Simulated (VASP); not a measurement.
# LuTl3 (Pm-3m) in VASP: single point with PBEsol

Aim: the single point of LuTl3 with PBEsol.

Everything below comes from runs of VASP 6.6.1. Logs are shortened: lines on timing, memory, paths and dates and some standing lists are left out, and cuts for length are marked.

## 1. The cell of the first run

It takes space group Pm-3m (No. 221, cubic). Conventional cell: a = 4.732 Å, b = 4.732 Å, c = 4.732 Å, α = 90.00°, β = 90.00°, γ = 90.00°. Within 4.4 Å of Tl (site symmetry 4/mmm) lie 8 Tl at 3.35 Å and 4 Lu at 3.35 Å. Lu (site symmetry m-3m) has 12 Tl at 3.35 Å within 4.4 Å.

## 2. Single point, PBEsol

POSCAR

```
LuTl3
1.0
    4.7323480000      0.0000000000      0.0000000000
    0.0000000000      4.7323480000      0.0000000000
    0.0000000000      0.0000000000      4.7323480000
Tl Lu
3 1
Direct
    0.0000000000      0.5000000000      0.5000000000
    0.5000000000      0.0000000000      0.5000000000
    0.5000000000      0.5000000000      0.0000000000
    0.0000000000      0.0000000000      0.0000000000
```

INCAR.step1

```
SYSTEM = LuTl3
PREC = Accurate
ENCUT = 520
EDIFF = 1E-6
ISMEAR = -1
SIGMA = 0.1
LREAL = .FALSE.
LASPH = .TRUE.
NELM = 120
ALGO = Normal
ISIF = 2
LWAVE = .FALSE.
LCHARG = .TRUE.
GGA = PS
NBANDS = 40
GGA_COMPAT = .FALSE.
NEDOS = 2001
LORBIT = 11
```

KPOINTS.step1

```
Automatic mesh
0
G
  7 7 7
  0 0 0
```

INCAR.step2

```
SYSTEM = LuTl3
PREC = Accurate
ENCUT = 520
EDIFF = 1E-6
ISMEAR = -5
SIGMA = 0.1
LREAL = .FALSE.
LASPH = .TRUE.
NELM = 120
ALGO = Normal
ISIF = 2
LWAVE = .FALSE.
LCHARG = .FALSE.
GGA = PS
LORBIT = 11
NEDOS = 1001
ICHARG = 11
GGA_COMPAT = .FALSE.
```

KPOINTS.step2

```
Automatic mesh
0
G
  11 11 11
  0 0 0
```

Potentials or basis: VASP PAW PBE potentials, release 64 (Tl_d, Lu).

Command:

```
> cat potpaw_PBE.64/Tl_d/POTCAR potpaw_PBE.64/Lu/POTCAR > POTCAR
> cp INCAR.step1 INCAR
> cp KPOINTS.step1 KPOINTS
> mpirun -np 1 vasp_std > vasp.out
> cp INCAR.step2 INCAR
> cp KPOINTS.step2 KPOINTS
> mpirun -np 1 vasp_std > vasp.out
```

OUTCAR:

```text
SYSTEM = LuTl3
   PREC = Accurate
   ENCUT = 520
   EDIFF = 1E-6
   ISMEAR = -5
   LREAL = .FALSE.
   LASPH = .TRUE.
   NELM = 120
   ISIF = 2
   GGA = PS
   LORBIT = 11
   ICHARG = 11

 ion  position               nearest neighbor table
   1  0.000  0.500  0.500-   2 3.35   3 3.35   4 3.35   3 3.35   4 3.35   2 3.35   4 3.35   4 3.35
                             2 3.35   3 3.35   3 3.35   2 3.35
   2  0.500  0.000  0.500-   1 3.35   3 3.35   4 3.35   3 3.35   4 3.35   1 3.35   3 3.35   3 3.35
                             1 3.35   4 3.35   4 3.35   1 3.35
   3  0.500  0.500  0.000-   1 3.35   2 3.35   4 3.35   1 3.35   2 3.35   2 3.35   4 3.35   2 3.35
                             1 3.35   4 3.35   1 3.35   4 3.35
   4  0.000  0.000  0.000-   1 3.35   2 3.35   3 3.35   1 3.35   2 3.35   1 3.35   3 3.35   1 3.35
                             2 3.35   3 3.35   2 3.35   3 3.35

  LATTYP: Found a simple cubic cell.
 ALAT       =     4.7323480000

  Lattice vectors:

 A1 = (   4.7323480000,   0.0000000000,   0.0000000000)
 A2 = (   0.0000000000,   4.7323480000,   0.0000000000)
 A3 = (   0.0000000000,   0.0000000000,   4.7323480000)

Analysis of symmetry for initial positions (statically):
=====================================================================
 Subroutine PRICEL returns:
 Original cell was already a primitive cell.

 Routine SETGRP: Setting up the symmetry group for a
 simple cubic supercell.

 Subroutine GETGRP returns: Found 48 space group operations
 (whereof 48 operations were pure point group operations)
 out of a pool of 48 trial point group operations.

The static configuration has the point symmetry O_h .

Analysis of symmetry for dynamics (positions and initial velocities):
=====================================================================
 Subroutine PRICEL returns:
 Original cell was already a primitive cell.

 Routine SETGRP: Setting up the symmetry group for a
 simple cubic supercell.

 Subroutine GETGRP returns: Found 48 space group operations
 (whereof 48 operations were pure point group operations)
 out of a pool of 48 trial point group operations.

The dynamic configuration has the point symmetry O_h .

 Subroutine INISYM returns: Found 48 space group operations
 (whereof 48 operations are pure point group operations),
 and found     1 'primitive' translations

----------------------------------------------------------------------------------------

                                     Primitive cell

  volume of cell :     105.9815

[... 105 lines left out ...]
   NELECT =      64.0000    total number of electrons
   NUPDOWN=      -1.0000    fix difference up-down
   EMIN   =  10.00;   EMAX   =-10.00  energy-range for DOS
   EFERMI =   0.00;   METHOD = LEGACY
   ISMEAR =    -5;   SIGMA  =   0.10  broadening in eV -4-tet -1-fermi 0-gaus
   EFERMI_NEDOS =   21; number of points for ismear=-14 and -15
   IALGO  =     38    algorithm
   IMIX   =      4    mixing-type and parameters
     AMIX     =   0.40;   BMIX     =  1.00
     AMIX_MAG =   1.60;   BMIX_MAG =  1.00
  volume/ion in A,a.u.               =      26.50       178.80
  Fermi-wavevector in a.u.,A,eV,Ry     =   1.383752  2.614911 26.052008  1.914769
  Thomas-Fermi vector in A             =   2.508320
   LORBIT       =     11    0 simple, 1 ext, 2 COOP (PROOUT), +10 PAW based schemes
   GGA     = PS    functional components
   LHFCALC =     F    Hartree Fock is set to
   AEXX    =    0.0000 exact exchange contribution
   IVDW    =     0    specifies the selected vdW correction
   LEPSILON=     F    determine dielectric tensor
   LRPA    =     F    only Hartree local field effects (RPA)
 non-spin polarized calculation
 Fermi weights with tetrahedron method with Bloechl corrections
  energy-cutoff  :      520.00
  volume of cell :      105.98
 maximum number of plane-waves:      2897
 NGX is ok and might be reduce to    36

 number of electron      63.9999980 magnetization

 Free energy of the ion-electron system (eV)
  ---------------------------------------------------
  ext. energy  EPLUGINS =         0.00000000
  ---------------------------------------------------
  free energy    TOTEN  =       -13.56173568 eV

  energy without entropy =      -13.56173568  energy(sigma->0) =      -13.56173568

 E-fermi :   6.0766     XC(G=0): -10.8940

 val. band max:        6.2651013671   @ k =   0.1818   0.1818   0.1818
 cond. band min:       5.8852842481   @ k =   0.4545   0.0909   0.0909
 fundamental gap:     -0.3798171190
 Fermi energy:         6.0766381208

 k-point     1 :       0.0000    0.0000    0.0000
  band No.  band energies     occupation
      1     -50.8867      2.00000
      2     -21.5191      2.00000
      3     -21.5191      2.00000
      4     -21.5191      2.00000
      5      -5.7781      2.00000
      6      -5.7398      2.00000
[... 973 lines left out ...]
     37       9.2596      0.00000
     38       9.7966      0.00000

 [... further k-points ...]

------------------------ aborting loop because EDIFF is reached ----------------------------------------

  FORCE on cell =-STRESS in cart. coord.  units (eV):
  Direction    XX          YY          ZZ          XY          YZ          ZX
  --------------------------------------------------------------------------------------
  -------------------------------------------------------------------------------------
  Total       -1.3482286     -1.3482286     -1.3482286      0.0000000      0.0000000      0.0000000
  in kB      -20.3818735    -20.3818735    -20.3818735      0.0000000      0.0000000      0.0000000
  external PRESSURE =     -20.3818735 kB  Pullay stress =       0.0000000 kB

 VOLUME and BASIS-vectors are now :
 -----------------------------------------------------------------------------
  energy-cutoff  :      520.00
  volume of cell :      105.98
      direct lattice vectors                 reciprocal lattice vectors
     4.732348000  0.000000000  0.000000000     0.211311594  0.000000000  0.000000000
     0.000000000  4.732348000  0.000000000     0.000000000  0.211311594  0.000000000
     0.000000000  0.000000000  4.732348000     0.000000000  0.000000000  0.211311594

 POSITION                                       TOTAL-FORCE (eV/Angst)
 -----------------------------------------------------------------------------------
      0.00000      2.36617      2.36617         0.000000      0.000000      0.000000
      2.36617      0.00000      2.36617         0.000000      0.000000      0.000000
      2.36617      2.36617      0.00000         0.000000      0.000000      0.000000
      0.00000      0.00000      0.00000         0.000000      0.000000      0.000000
 -----------------------------------------------------------------------------------
    total drift:                                0.000000      0.000000      0.000000

  FREE ENERGIE OF THE ION-ELECTRON SYSTEM (eV)
  ---------------------------------------------------
  free  energy   TOTEN  =       -13.5617356799 eV

  energy  without entropy=      -13.5617356799  energy(sigma->0) =      -13.56173568

 total charge

# of ion       s       p       d       f       tot
--------------------------------------------------
    1        1.104   0.542   9.625   0.000  11.271
    2        1.104   0.542   9.625   0.000  11.271
    3        1.104   0.542   9.625   0.000  11.271
    4        2.252   6.026   0.749  13.971  22.998
--------------------------------------------------
tot          5.563   7.652  29.624  13.971  56.812
```

Run time: 3.9 min. Hardware: 1 thread of Intel Xeon 8481C, shared host; peak memory 0.35 GiB.

Results:

- Valence electrons inside the program's atomic spheres: Tl 11.27; Lu 23.00

Levels at points of the mesh, in eV from the Fermi level:
```tsv
k point	band 29	band 30	band 31	band 32	band 33	band 34	band 35	band 36
(0.00, 0.00, 0.00)	-3.82	-1.37	-1.37	-1.37	2.24	2.48	2.48	2.48
```

Caveat: the PAW data sets were made with another functional, which shifts forces and pressure a little; spin-orbit coupling is left out, which moves the levels of the heavy elements.
